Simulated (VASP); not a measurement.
# BaNbSbO2 with vdW-DF2: from relaxation to properties, part 3 of 6

What structure does BaNbSbO2 take at this level, and what are its properties? The cell is invented: it takes the structure of a Materials Project entry for BaNbNO2 (space group 123 there), with some of its atoms replaced by other elements, volume scaled by an estimate. It may not be a known or stable phase.

VASP 6.6.1; vdW-DF2; plane waves and PAW (Ba_sv, Sb, Nb_sv, O); invented cell.

Still holding for the runs below: The k-mesh is coarse for a metal.

So far. Step 3 (Relaxing cell and atoms (vdW-DF2)): It ends with forces that vanish by symmetry and a pressure of 0.01 GPa. Step 4 (Second relaxation): It ends with forces that vanish by symmetry and a pressure of 0.03 GPa. The volume moved by under 0.01 %: the run met its threshold at the first step. The relaxed cell has a = 4.429, c = 5.618 Å (conventional setting).

### 5. Single point with fields (vdW-DF2)

A single point on the relaxed cell gives a clean self-consistent state, with density, ELF and potential written out.

INCAR

```
SYSTEM = BaNbSbO2
PREC = Accurate
ENCUT = 520
EDIFF = 1E-06
NELM = 100
ISMEAR = 0
SIGMA = 0.05
LREAL = .FALSE.
ALGO = Normal
GGA = ML
AGGAC = 0
LUSE_VDW = .TRUE.
ZAB_VDW = -1.8867
LASPH = .TRUE.
NBANDS = 26
LORBIT = 11
LWAVE = .FALSE.
LCHARG = .TRUE.
ISIF = 2
LELF = .TRUE.
LVHAR = .TRUE.
```

POSCAR

```
BaNbSbO2
1.0
    4.4286166076      0.0000000000      0.0000000000
    0.0000000000      4.4286166076      0.0000000000
    0.0000000000      0.0000000000      5.6179507446
Ba Sb Nb O
1 1 1 2
Direct
    0.0000000000      0.0000000000      0.0000000000
    0.5000000000      0.5000000000      0.0000000000
    0.5000000000      0.5000000000      0.5000000000
    0.0000000000      0.5000000000      0.5000000000
    0.5000000000      0.0000000000      0.5000000000
```

KPOINTS

```
Automatic mesh
0
Gamma
5 5 4
0 0 0
```

PAW data sets: Ba_sv, Sb, Nb_sv and O (PBE family, release 64).

On the command line:

```console
mpirun -np 2 vasp_std
```

The program printed:

```text
[banner, memory and clock lines left out]
running    2 mpi-ranks, on    1 nodes
 distrk:  each k-point on    2 cores,    1 groups
 distr:  one band on    1 cores,    2 groups

 POSCAR found type information on POSCAR BaSbNbO
 POSCAR found :  4 types and       5 ions
 [... a notice as in an earlier step ...]

 [... a notice as in an earlier step ...]

 LDA part: xc-table for (Slater+PW92), standard interpolation
 POSCAR, INCAR and KPOINTS ok, starting setup
 FFT: planning ... GRIDC
 FFT: planning ... GRID_SOFT
 FFT: planning ... GRID
 WAVECAR not read
 entering main loop
       N       E                     dE             d eps       ncg     rms          rms(c)
DAV:   1     0.373995859260E+03    0.37400E+03   -0.19932E+04   936   0.143E+03
DAV:   2     0.346160709647E+01   -0.37053E+03   -0.36283E+03  1278   0.414E+02
[... 2 cycles as in an earlier step ...]
DAV:   5    -0.314516287898E+02   -0.43680E-01   -0.43670E-01  1486   0.285E+00    0.179E+01
DAV:   6    -0.242467104937E+02    0.72049E+01   -0.82796E+01  1374   0.407E+01    0.143E+01
DAV:   7    -0.223151075813E+02    0.19316E+01   -0.26673E+01  1412   0.272E+01    0.515E+00
DAV:   8    -0.219630654125E+02    0.35204E+00   -0.15857E+00  1266   0.688E+00    0.279E+00
DAV:   9    -0.219614987059E+02    0.15667E-02   -0.11760E+00  1688   0.585E+00    0.225E+00
DAV:  10    -0.219035112583E+02    0.57987E-01   -0.47634E-01  1400   0.335E+00    0.502E-01
DAV:  11    -0.219032667797E+02    0.24448E-03   -0.27649E-02  1360   0.976E-01    0.245E-01
DAV:  12    -0.219036571140E+02   -0.39033E-03   -0.23513E-03  1388   0.358E-01    0.719E-02
DAV:  13    -0.219036615782E+02   -0.44643E-05   -0.12988E-03  1568   0.182E-01    0.425E-02
DAV:  14    -0.219036385916E+02    0.22987E-04   -0.86486E-05  1398   0.633E-02    0.126E-02
DAV:  15    -0.219036443405E+02   -0.57489E-05   -0.13687E-05  1162   0.303E-02    0.104E-02
DAV:  16    -0.219036420325E+02    0.23080E-05   -0.90200E-06  1324   0.182E-02    0.124E-03
DAV:  17    -0.219036420276E+02    0.49249E-08   -0.69140E-07   642   0.583E-03
   1 F= -.21903642E+02 E0= -.21902532E+02  d E =-.222010E-02
```

It took 38 s on 2 MPI ranks of Intel Xeon 6975P-C (Granite Rapids), shared host; peak memory 0.76 GiB; 74 s of CPU time.

OUTCAR, selected parts (step 5):

```text
   NELECT =      40.0000    total number of electrons

 E-fermi :   4.8003

Total vdW correction in eV:      6.7004978

  Total        0.0126987      0.0126987      0.0294214      0.0000000      0.0000000      0.0000000
  in kB        0.1846530      0.1846530      0.4278185      0.0000000      0.0000000      0.0000000
  external PRESSURE =       0.2657082 kB  Pullay stress =       0.0000000 kB

  FREE ENERGIE OF THE ION-ELECTRON SYSTEM (eV)
  ---------------------------------------------------
  free  energy   TOTEN  =       -21.9036420276 eV

  energy  without entropy=      -21.9014219241  energy(sigma->0) =      -21.90253198

Total vdW correction in eV:      6.7005114

[... 17 parts as in an earlier step ...]

[... 2 further parts left out ...]
```

Numbers from this step:

| Item | Value |
| --- | --- |
| SCF cycles | 17 |

Valence electrons inside each PAW sphere by angular momentum. Sphere charges, by row:

| atom | s (e) | p (e) | d (e) | tot (e) |
| --- | --- | --- | --- | --- |
| Ba1 | 2.036 | 5.603 | 0.39 | 8.029 |
| Sb2 | 1.182 | 1.528 | 0.017 | 2.727 |
| Nb3 | 2.15 | 6.008 | 2.056 | 10.21 |
| O4 | 1.558 | 3.348 | 0 | 4.906 |
| O5 | 1.558 | 3.348 | 0 | 4.906 |

Valence density in the ac plane at fractional y = 0.500, with atoms of Sb and Nb and O within 0.2 Å of it. It is the smooth field of the valence electrons, not physical close to the nuclei.

Ten even steps from '0' (-0.3 e/Å³) to '9' (6.9 e/Å³), each cell a mean:
```
00000000000000
00000100010000
00000011100000
00000000000000
00000000000000
10000111100001
32101245310012
85211488631136
96211489731137
53101367521124
11000122210011
00000011100000
00000000000000
00000011000000
00000110100000
00000000000000
00001000000000
```
Columns run along a (4.4 Å), rows up along c (5.6 Å). Atoms in or near the plane, at fractional coordinates: Sb at (0.50, 0.00), Nb at (0.50, 0.50), O at (0.00, 0.50).

Electrostatic potential energy in the ac plane at fractional y = 0.500, with atoms of Sb and Nb and O within 0.2 Å of it. With pseudopotentials it is smooth inside the atoms' cores, unlike the true potential.

Ten even steps from '_' (-81 eV) to '@' (4 eV), each cell a mean:
```
@@@@@@@@**::______--##@@@@@@
@@@@@@@@%%++::..--**%%@@@@@@
@@@@@@@@@@%%****##%%@@@@@@@@
@@@@@@@@@@@@@@%%@@@@@@@@@@@@
@@@@@@@@@@@@%%%%%%@@@@@@@@@@
@@@@@@@@@@##****##%%@@@@@@@@
##%%@@@@##++::::--**%%@@@@##
--++%%%%**::____..==##@@##--
--==%%%%**::____..--##@@##--
==**@@@@##--....::++%%@@%%++
@@@@@@@@%%**++==++##@@@@@@@@
@@@@@@@@@@%%%%%%%%@@@@@@@@@@
@@@@@@@@@@@@@@@@@@@@@@@@@@@@
@@@@@@@@@@%%%%%%%%@@@@@@@@@@
@@@@@@@@%%**==--==##@@@@@@@@
@@@@@@@@##--____..==%%@@@@@@
@@@@@@%%**..______--##@@@@@@
```
Columns run along a (4.4 Å; values clipped at the 3rd and 97th percentile), rows up along c (5.6 Å). Atoms in or near the plane, at fractional coordinates: Sb at (0.50, 0.00), Nb at (0.50, 0.50), O at (0.00, 0.50).

ELF in the ac plane at fractional y = 0.500, with atoms of Sb and Nb and O within 0.2 Å of it. It is the smooth field of the valence electrons, not physical close to the nuclei.

Values, 17 rows by 14 columns, each cell a mean:
```
0.10 0.30 0.65 0.82 0.83 0.75 0.58 0.51 0.65 0.79 0.84 0.78 0.52 0.19
0.07 0.21 0.54 0.77 0.82 0.79 0.73 0.70 0.75 0.81 0.81 0.70 0.41 0.13
0.04 0.10 0.33 0.64 0.77 0.80 0.80 0.80 0.80 0.79 0.74 0.53 0.23 0.06
0.05 0.06 0.13 0.36 0.57 0.66 0.68 0.68 0.68 0.64 0.51 0.25 0.09 0.05
0.28 0.22 0.14 0.17 0.26 0.31 0.33 0.33 0.32 0.30 0.23 0.14 0.17 0.25
0.65 0.57 0.37 0.16 0.15 0.28 0.42 0.45 0.37 0.22 0.14 0.23 0.46 0.62
0.81 0.79 0.64 0.23 0.23 0.56 0.67 0.67 0.66 0.43 0.17 0.39 0.73 0.81
0.61 0.77 0.76 0.29 0.36 0.70 0.69 0.66 0.72 0.61 0.24 0.50 0.80 0.71
0.52 0.74 0.78 0.30 0.38 0.72 0.69 0.65 0.72 0.62 0.25 0.52 0.80 0.66
0.76 0.80 0.72 0.26 0.30 0.65 0.70 0.68 0.71 0.53 0.20 0.45 0.78 0.79
0.76 0.70 0.50 0.18 0.17 0.39 0.55 0.58 0.51 0.28 0.14 0.30 0.59 0.73
0.44 0.35 0.21 0.15 0.19 0.24 0.30 0.31 0.28 0.22 0.17 0.16 0.27 0.39
0.11 0.09 0.11 0.26 0.43 0.51 0.52 0.52 0.52 0.49 0.38 0.18 0.10 0.10
0.03 0.07 0.23 0.53 0.71 0.78 0.79 0.79 0.79 0.76 0.67 0.40 0.15 0.04
0.05 0.17 0.47 0.73 0.81 0.80 0.77 0.76 0.78 0.81 0.79 0.65 0.34 0.10
0.09 0.27 0.61 0.81 0.83 0.77 0.64 0.59 0.69 0.80 0.83 0.76 0.48 0.17
0.11 0.32 0.67 0.83 0.83 0.73 0.52 0.44 0.61 0.79 0.84 0.79 0.54 0.21
```
Columns run along a (4.4 Å), rows up along c (5.6 Å). Atoms in or near the plane, at fractional coordinates: Sb at (0.50, 0.00), Nb at (0.50, 0.50), O at (0.00, 0.50).

In this run the pressure is 0.03 GPa, small enough to go on.

### 6. Bands along the symmetry lines (vdW-DF2)

The mesh alone shows little of the dispersion and can miss band extrema, so KPOINTS_OPT adds a path through the symmetry points after the self-consistent cycle.

INCAR, as its differences from that of step 5:

```diff
@@ -14,8 +14,6 @@
 LASPH = .TRUE.
-NBANDS = 26
+NBANDS = 35
 LORBIT = 11
 LWAVE = .FALSE.
-LCHARG = .TRUE.
-ISIF = 2
-LELF = .TRUE.
-LVHAR = .TRUE.
+LCHARG = .FALSE.
+KPAR = 2
```

POSCAR is that of step 5.

KPOINTS is that of step 5.

KPOINTS_OPT

```
Line mode
16
Line-mode
Reciprocal
  0.00000000   0.00000000   0.00000000 GAMMA
  0.00000000   0.50000000   0.00000000 X

  0.00000000   0.50000000   0.00000000 X
  0.50000000   0.50000000   0.00000000 M

  0.50000000   0.50000000   0.00000000 M
  0.00000000   0.00000000   0.00000000 GAMMA

  0.00000000   0.00000000   0.00000000 GAMMA
  0.00000000   0.00000000   0.50000000 Z

  0.00000000   0.00000000   0.50000000 Z
  0.00000000   0.50000000   0.50000000 R

  0.00000000   0.50000000   0.50000000 R
  0.50000000   0.50000000   0.50000000 A

  0.50000000   0.50000000   0.50000000 A
  0.00000000   0.00000000   0.50000000 Z

  0.00000000   0.50000000   0.00000000 X
  0.00000000   0.50000000   0.50000000 R

  0.50000000   0.50000000   0.00000000 M
  0.50000000   0.50000000   0.50000000 A
```

On the command line:

```console
mpirun -np 2 vasp_std
```

The program printed:

```text
[... set-up lines as in an earlier step ...]
 entering main loop
       N       E                     dE             d eps       ncg     rms          rms(c)
DAV:   1     0.327575636861E+03    0.32758E+03   -0.19218E+04  1260   0.106E+03
DAV:   2    -0.319781161623E+01   -0.33077E+03   -0.31710E+03  1653   0.314E+02
DAV:   3    -0.300899887916E+02   -0.26892E+02   -0.26511E+02  1888   0.816E+01
DAV:   4    -0.314221183809E+02   -0.13321E+01   -0.13241E+01  2037   0.161E+01
DAV:   5    -0.314519388558E+02   -0.29820E-01   -0.29816E-01  1706   0.171E+00    0.179E+01
DAV:   6    -0.245146314144E+02    0.69373E+01   -0.45468E+01  1656   0.302E+01    0.144E+01
DAV:   7    -0.223574911272E+02    0.21571E+01   -0.17553E+01  1694   0.204E+01    0.532E+00
DAV:   8    -0.220126329405E+02    0.34486E+00   -0.11712E+00  1691   0.475E+00    0.315E+00
DAV:   9    -0.219465202507E+02    0.66113E-01   -0.74202E-01  2020   0.451E+00    0.208E+00
DAV:  10    -0.219028428299E+02    0.43677E-01   -0.23375E-01  1579   0.224E+00    0.414E-01
DAV:  11    -0.219035685598E+02   -0.72573E-03   -0.16013E-02  1612   0.555E-01    0.269E-01
DAV:  12    -0.219037342625E+02   -0.16570E-03   -0.30724E-03  1820   0.374E-01    0.665E-02
DAV:  13    -0.219036534431E+02    0.80819E-04   -0.10841E-03  1724   0.107E-01    0.459E-02
DAV:  14    -0.219036375595E+02    0.15884E-04   -0.82031E-05  1778   0.500E-02    0.174E-02
DAV:  15    -0.219036473354E+02   -0.97758E-05   -0.48988E-05  1626   0.353E-02    0.172E-02
DAV:  16    -0.219036420081E+02    0.53273E-05   -0.16336E-05  1769   0.238E-02    0.130E-03
DAV:  17    -0.219036420738E+02   -0.65661E-07   -0.95425E-07   860   0.542E-03
   1 F= -.21903642E+02 E0= -.21902532E+02  d E =-.222014E-02
 Start KPOINTS_OPT (optional k-point list driver)
k-point batch [1-18\144]
       N       E                     dE             ncg
DAV:   1    -0.530341945022E+03   -0.90758E+04     1268
DAV:   2    -0.631634008865E+04   -0.57860E+04     1625
DAV:   3    -0.679532492774E+04   -0.47898E+03     1888
DAV:   4    -0.681708080510E+04   -0.21756E+02     2000
DAV:   5    -0.681786820670E+04   -0.78740E+00     1668
DAV:   6    -0.681787758694E+04   -0.93802E-02     1864
DAV:   7    -0.681787779901E+04   -0.21207E-03     1718
DAV:   8    -0.681787780278E+04   -0.37751E-05     1784
DAV:   9    -0.681787780293E+04   -0.14595E-06     1119
[...]
k-point batch [127-144\144]
       N       E                     dE             ncg
DAV:   1    -0.686125855182E+03   -0.23542E+05     1276
DAV:   2    -0.646572098124E+04   -0.57796E+04     1642
DAV:   3    -0.694234097474E+04   -0.47662E+03     1957
DAV:   4    -0.697155877372E+04   -0.29218E+02     2047
DAV:   5    -0.697219931551E+04   -0.64054E+00     1696
DAV:   6    -0.697220712574E+04   -0.78102E-02     1745
DAV:   7    -0.697220745752E+04   -0.33177E-03     1840
DAV:   8    -0.697220746490E+04   -0.73886E-05     1696
DAV:   9    -0.697220746506E+04   -0.15410E-06     1133
```

Elapsed: 2 min, on 2 MPI ranks; peak memory 1.1 GiB.

Parts of OUTCAR (step 6):

```text
   k-points           NKPTS =     18   k-points in BZ     NKDIM =     18   number of bands    NBANDS=     35

   NELECT =      40.0000    total number of electrons

 E-fermi :   4.8003

 k-point     1 :       0.0000    0.0000    0.0000
  band No.  band energies     occupation
    ...
     15       2.4319      2.00000
     16       2.7522      2.00000
     17       2.7522      2.00000
     18       4.3742      2.00000
     19       4.3742      2.00000
     20       4.8609      0.08674
     21       4.9320      0.00020
     22       5.4858      0.00000
     23       5.4960      0.00000
     24       5.4960      0.00000
    ...

Total vdW correction in eV:      6.7004945

  Total        0.0096953      0.0096953      0.0275738      0.0000000      0.0000000      0.0000000
  in kB        0.1409807      0.1409807      0.4009520      0.0000000      0.0000000      0.0000000
  external PRESSURE =       0.2276378 kB  Pullay stress =       0.0000000 kB

  FREE ENERGIE OF THE ION-ELECTRON SYSTEM (eV)
  ---------------------------------------------------
  free  energy   TOTEN  =       -21.9036420738 eV

  energy  without entropy=      -21.9014219368  energy(sigma->0) =      -21.90253201

Total vdW correction in eV:      6.7005026

[... 9 parts as in an earlier step ...]

[... 8 further parts left out ...]
```

Spin-orbit coupling is off here; with elements this heavy it splits and shifts levels by tenths of an eV or more.

This step gave:

```
bands    : 35
pressure : 0.02276 GPa
```

Electronic bands along the path, in eV, zero at the Fermi level; # counts the bands kept:

| point | #7 | #8 | #9 | #10 | #11 | #12 | #13 | #14 |
| --- | --- | --- | --- | --- | --- | --- | --- | --- |
| Γ | -2.05 | -0.43 | -0.43 | 0.06 | 0.13 | 0.69 | 0.70 | 0.70 |
| 0.53 of the way | -2.52 | -1.35 | -0.64 | -0.42 | -0.35 | 0.83 | 1.05 | 1.05 |
| X | -2.81 | -2.25 | -1.25 | -0.42 | -0.29 | 1.18 | 1.36 | 1.63 |
| 0.53 of the way | -1.75 | -1.25 | -0.88 | -0.68 | 0.81 | 1.32 | 1.36 | 1.93 |
| M | -1.44 | -0.88 | -0.13 | -0.13 | 1.22 | 1.36 | 1.36 | 2.30 |
| 0.53 of the way | -1.93 | -1.64 | -0.84 | -0.21 | 0.53 | 0.78 | 1.11 | 1.29 |
| Γ | -2.05 | -0.43 | -0.43 | 0.06 | 0.13 | 0.69 | 0.70 | 0.70 |
| 0.53 of the way | -2.07 | -1.95 | -0.89 | -0.89 | 0.15 | 1.48 | 1.48 | 1.48 |
| Z | -2.08 | -2.08 | -1.12 | -1.12 | 0.16 | 1.72 | 2.05 | 2.05 |
| 0.47 of the way | -2.56 | -2.40 | -1.57 | -0.78 | 0.88 | 0.99 | 1.21 | 2.44 |
| R | -2.54 | -2.53 | -2.11 | -1.30 | 0.91 | 1.46 | 1.63 | 2.33 |
| 0.47 of the way | -3.31 | -1.85 | -0.79 | -0.71 | 1.35 | 1.56 | 1.87 | 2.75 |
| A | -3.33 | -1.43 | 0.25 | 0.25 | 1.92 | 1.92 | 2.34 | 2.44 |
| 0.47 of the way | -3.36 | -1.90 | -1.28 | -0.14 | 1.17 | 1.40 | 1.49 | 3.08 |
| Z | -2.08 | -2.08 | -1.12 | -1.12 | 0.16 | 1.72 | 2.05 | 2.05 |
| jump to X | -2.81 | -2.25 | -1.25 | -0.42 | -0.29 | 1.18 | 1.36 | 1.63 |
| 0.53 of the way | -2.61 | -1.97 | -1.82 | -1.68 | 0.45 | 1.40 | 1.63 | 2.22 |
| R | -2.54 | -2.53 | -2.11 | -1.30 | 0.91 | 1.46 | 1.63 | 2.33 |
| jump to M | -1.44 | -0.88 | -0.13 | -0.13 | 1.22 | 1.36 | 1.36 | 2.30 |
| 0.47 of the way | -2.32 | -1.43 | 0.03 | 0.03 | 1.50 | 1.50 | 2.32 | 3.21 |
| A | -3.33 | -1.43 | 0.25 | 0.25 | 1.92 | 1.92 | 2.34 | 2.44 |

Of the projections kept (Ba, Sb, Nb, O), the largest for each band there; the rest of the weight can lie on other orbitals:

| point | #7 | #8 | #9 | #10 | #11 | #12 | #13 | #14 |
| --- | --- | --- | --- | --- | --- | --- | --- | --- |
| Γ | O 0.99 | Nb 0.96 | Nb 0.96 | Sb 0.54 | Nb 0.99 | Nb 0.86 | Sb 0.84 | Sb 0.84 |
| X | O 0.85 | Sb 0.46 | Sb 0.54 | Sb 0.47 | Nb 0.99 | Nb 0.87 | Nb 0.70 | Nb 0.75 |
| M | O 1.00 | Sb 0.87 | Sb 0.72 | Sb 0.72 | Nb 0.80 | Nb 0.67 | Nb 0.67 | Nb 0.80 |
| Γ | O 0.99 | Nb 0.96 | Nb 0.96 | Sb 0.54 | Nb 0.99 | Nb 0.86 | Sb 0.84 | Sb 0.84 |
| Z | O 0.99 | O 0.99 | Nb 0.72 | Nb 0.72 | Nb 1.00 | Ba 0.74 | Nb 0.50 | Nb 0.50 |
| R | O 0.98 | O 0.97 | Sb 0.42 | O 0.43 | Nb 0.75 | Nb 0.76 | Nb 0.74 | Nb 0.78 |

There is no gap at this level.

(Continued in part 4 of 6.)

[Lines on the potential files, build, host, timing and source positions are cut from VASP's logs without a mark.]

[Logs are printed without paths, hosts, clocks, repeated set-up lines and the standing remarks that a program may print on its own settings, such as how far it seeks lower states.]

[Hosts, paths, dates, database ids (printed as entryN), source tags and the programs' standing remarks are cut or masked in the printed files.]

[A measured line is paired with the nearest computed mode of its activity, which favours agreement.]

[In band tables of VASP the shares of atoms and orbitals are scaled to a sum of 1 inside the atoms' spheres.]
